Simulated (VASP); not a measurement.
All values below come from PBE GGA with D3 dispersion (Becke-Johnson damping), VASP's PBE PAW potentials (set 64) (plane waves; VASP).

The input files of a VASP run:

File KPOINTS:
```
k-points along high-symmetry lines
15
Line-mode
Reciprocal
  0.000000   0.000000   0.000000 ! GAMMA
  0.000000   0.500000   0.000000 ! X

  0.000000   0.500000   0.000000 ! X
  0.500000   0.500000   0.000000 ! M

  0.500000   0.500000   0.000000 ! M
  0.000000   0.000000   0.000000 ! GAMMA

  0.000000   0.000000   0.000000 ! GAMMA
  0.500000   0.500000   0.500000 ! R

  0.500000   0.500000   0.500000 ! R
  0.000000   0.500000   0.000000 ! X

  0.500000   0.500000   0.500000 ! R
  0.500000   0.500000   0.000000 ! M
```

### INCAR
```
SYSTEM = Cr
PREC = Accurate; ENCUT = 520; LREAL = .FALSE.
LASPH = .TRUE.; ICHARG = 11
EDIFF = 1E-7; NELM = 100; ALGO = Normal
LMAXMIX = 4
ISMEAR = 0; SIGMA = 0.05
GGA = PE; IVDW = 12
MAGMOM = 0.9 -0.9
ISPIN = 2
LWAVE = .FALSE.; LCHARG = .FALSE.; LORBIT = 11
```

POSCAR:
```
Cr
1.0
  2.8306435696   0.0000000000   0.0000000000
  0.0000000000   2.8306435696   0.0000000000
  0.0000000000   0.0000000000   2.8306435696
Cr
2
Cart
  2.8306435696   2.8306435696   2.8306435696
  1.4153217848   1.4153217848   1.4153217848
```

POTCAR, in this order: Cr_pv (PBE.64 set). Program: vasp_std. Read from the step before: CHGCAR.

What VASP printed:

### OUTCAR
```
 ion  position               nearest neighbor table
   1  0.000  0.000  0.000-   2 2.45   2 2.45   2 2.45   2 2.45   2 2.45   2 2.45   2 2.45   2 2.45
  LATTYP: Found a simple cubic cell.
 ALAT       =     2.8306435696
 Subroutine PRICEL returns following result:
  LATTYP: Found a body centered cubic cell.
 ALAT       =     2.8306435696
 Subroutine GETGRP returns: Found 48 space group operations
The static configuration has the point symmetry O_h .
The dynamic configuration has the point symmetry O_h .
The overall configuration has the point symmetry O_h .
 Subroutine INISYM returns: Found 48 space group operations
   k-points           NKPTS =     90   k-points in BZ     NKDIM =     90   number of bands    NBANDS=     16
   number of dos      NEDOS =    301   number of ions     NIONS =      2
   total plane-waves  NPLWV =  13824
   dimension x,y,z NGX =    24 NGY =   24 NGZ =   24
   dimension x,y,z NGXF=    48 NGYF=   48 NGZF=   48
   ions per type =               2
   PREC   = accura    normal or accurate (medium, high low for compatibility)
   ISTART =      0    job   : 0-new  1-cont  2-samecut
   ICHARG =     11    charge: 1-file 2-atom 10-const
   ISPIN  =      2    spin polarized calculation?
   LNONCOLLINEAR =      F non collinear calculations
   LSORBIT =      F    spin-orbit coupling
   INIWAV =      1    electr: 0-lowe 1-rand  2-diag
   ENCUT  =  520.0 eV  38.22 Ry    6.18 a.u.   5.26  5.26  5.26*2*pi/ulx,y,z
   NELM   =    100;   NELMIN=  2; NELMDL= -5     # of ELM steps
   EDIFF  = 0.1E-06   stopping-criterion for ELM
   LREAL  =      F    real-space projection
   NLSPLINE    = F    spline interpolate recip. space projectors
   LMAXMIX     =    4 max onsite mixed and CHGCAR
   VOSKOWN=      0    Vosko Wilk Nusair interpolation
   EDIFFG = 0.1E-05   stopping-criterion for IOM
   NSW    =      0    number of steps for IOM
   NBLOCK =      1;   KBLOCK =      1    inner block; outer block
   IBRION =     -1    ionic relax: 0-MD 1-quasi-New 2-CG
   NFREE  =      0    steps in history (QN), initial steepest desc. (CG)
   ISIF   =      2    stress and relaxation
   ISYM   =      2    0-nonsym 1-usesym 2-fastsym
   TEIN   =    0.0    initial temperature
...
```

### OSZICAR
```
       N       E                     dE             d eps       ncg     rms          rms(c)
DAV:   1     0.228143778425E+03    0.22814E+03   -0.14439E+04  5768   0.184E+03
DAV:   2    -0.119467274811E+02   -0.24009E+03   -0.23801E+03  6360   0.497E+02
DAV:   3    -0.190658115597E+02   -0.71191E+01   -0.70479E+01  7192   0.991E+01
DAV:   4    -0.191927045916E+02   -0.12689E+00   -0.12679E+00  7536   0.121E+01
DAV:   5    -0.191958699068E+02   -0.31653E-02   -0.31651E-02  8064   0.141E+00
DAV:   6    -0.191959385562E+02   -0.68649E-04   -0.68649E-04  7696   0.165E-01
DAV:   7    -0.191959394078E+02   -0.85165E-06   -0.85217E-06  6832   0.143E-02
DAV:   8    -0.191959394222E+02   -0.14359E-07   -0.13857E-07  4328   0.161E-03
   1 F= -.20205313E+02 E0= -.20204262E+02  d E =-.210179E-02  mag=     0.0000
```

**OUTCAR**
```



 magnetization (x)

# of ion       s       p       d       tot
------------------------------------------
    1        0.007   0.013   0.717   0.737
    2       -0.007  -0.013  -0.717  -0.737
--------------------------------------------------
tot          0.000   0.000  -0.000  -0.000
```
(Selected blocks of OUTCAR.)

**OUTCAR**
```
 val. band max:       11.3087775513   @ k =   0.0000   0.4643   0.0000

 cond. band min:      11.3572686508   @ k =   0.5000   0.5000   0.1429



 spin component 1

 k-point     1 :       0.0000    0.0000    0.0000
  band No.  band energies     occupation
      1     -32.2779      1.00000
      2     -32.2779      1.00000
      3     -32.2779      1.00000
      4     -31.1818      1.00000
      5     -31.1818      1.00000
      6     -31.1818      1.00000
      7       3.3201      1.00000
      8       6.8248      1.00000
      9       6.8248      1.00000
     10      10.2957      1.00000
     11      10.2957      1.00000
     12      10.2957      1.00000
     13      12.4717      0.00000
     14      12.4717      0.00000
     15      13.8665      0.00000
     16      13.8665      0.00000

 k-point     2 :       0.0000    0.0357    0.0000
  band No.  band energies     occupation
      1     -32.2789      1.00000
      2     -32.2765      1.00000
      3     -32.2765      1.00000
      4     -31.1855      1.00000
      5     -31.1830      1.00000
      6     -31.1830      1.00000
      7       3.3488      1.00000
      8       6.8396      1.00000
      9       6.8417      1.00000
     10      10.2938      1.00000
     11      10.2938      1.00000
     12      10.3051      1.00000
     13      12.4511      0.00000
     14      12.4795      0.00000
     15      13.8275      0.00000
     16      13.8275      0.00000

 k-point     3 :       0.0000    0.0714    0.0000
  band No.  band energies     occupation
      1     -32.2818      1.00000
      2     -32.2724      1.00000
      3     -32.2724      1.00000
      4     -31.1964      1.00000
      5     -31.1863      1.00000
      6     -31.1863      1.00000
      7       3.4346      1.00000
      8       6.8838      1.00000
      9       6.8917      1.00000
     10      10.2885      1.00000
     11      10.2885      1.00000
     12      10.3331      1.00000
...
```

The density is held fixed in this step, so its total energy and stress have no physical meaning. This is a metal: band 13 is empty at Γ and filled elsewhere on the path. The printed "val. band max" and "cond. band min" are only the sampled levels next to the Fermi level, and their distance is no band gap.

The compound is Cr in the bcc, AFM order structure. It was relaxed first, which changed the volume by -5 %.
